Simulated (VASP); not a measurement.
These are LDA (Ceperley-Alder, Perdew-Zunger), VASP's LDA PAW potentials (set 64) (plane waves; VASP) values and carry that method's errors.

A VASP calculation is set up with these files.

**POSCAR**
```
HfO2
1.0
  5.0493510000   0.0000000000   0.0000000000
  0.0000000000   5.1053140000   0.0000000000
 -0.8684560000   0.0000000000   5.1571680000
Hf O
4 8
Cartesian
  0.7795390982   2.3385401308   3.6508107989
  3.4013559018   2.7667738692   1.5063572011
  2.9671279018   4.8911971308   4.0849412011
  1.2137670982   0.2141168692   1.0722267989
  1.4122555755   3.7908488044   5.0467014614
  2.7686394245   1.3144651956   0.1104665386
  2.3344114245   1.2381918044   2.6890505386
  1.8464835755   3.8671221956   2.4681174614
  0.0444707444   1.6886336586   1.7856694200
  4.1364242556   3.4166803414   3.3714985800
  4.5706522556   4.2412906586   0.7929145800
 -0.3897572556   0.8640233414   4.3642534200
```

File KPOINTS:
```
Automatic mesh
0
Gamma
3 3 3
0 0 0
```

INCAR:
```
SYSTEM  =  HfO2
PREC  =  Accurate; ENCUT  =  400; LREAL  =  F
LASPH  =  T
EDIFF  =  1E-6; NELM  =  100; ALGO  =  Normal
LMAXMIX  =  6
ISMEAR  =  -1; SIGMA  =  0.02
ISIF  =  2
LWAVE  =  F; LCHARG  =  F
```

POTCAR, in this order: Hf_pv O (LDA.64 set). Program: vasp_std.

At this cut-off the stress carries a Pulay error, which pulls relaxed volumes low.

Task: Estimate the energy per atom (σ→0), pressure, largest force.

Result: 
```
Property                        Result
---------------------  ---------------
energy per atom (σ→0)  -11.094 eV/atom
pressure                     -6.00 GPa
largest force               0.241 eV/Å
```

OSZICAR:
```
...
DAV:   9    -0.133130197996E+03    0.22355E-01   -0.86593E-02  1208   0.163E+00    0.343E+00
DAV:  10    -0.133128711847E+03    0.14861E-02   -0.12814E-02  1232   0.536E-01    0.239E-01
DAV:  11    -0.133128666428E+03    0.45419E-04   -0.12525E-03  1240   0.199E-01    0.143E-01
DAV:  12    -0.133128707168E+03   -0.40740E-04   -0.13679E-04  1268   0.578E-02    0.220E-01
DAV:  13    -0.133128685408E+03    0.21760E-04   -0.11932E-04  1192   0.480E-02    0.211E-02
DAV:  14    -0.133128685465E+03   -0.57975E-07   -0.14049E-05  1244   0.183E-02    0.277E-02
DAV:  15    -0.133128685524E+03   -0.58089E-07   -0.72294E-07   672   0.412E-03
   1 F= -.13312869E+03 E0= -.13312869E+03  d E =-.147394E-12
```

The structure comes from a computed database's entry for monoclinic HfO2 (P2_1/c). Its cell was rescaled before this run and not relaxed at this level, so the pressure belongs to the rescaled cell. The k-mesh is coarse (spacing up to 0.42 per Å, 2π included), so the numbers may not be converged in it.
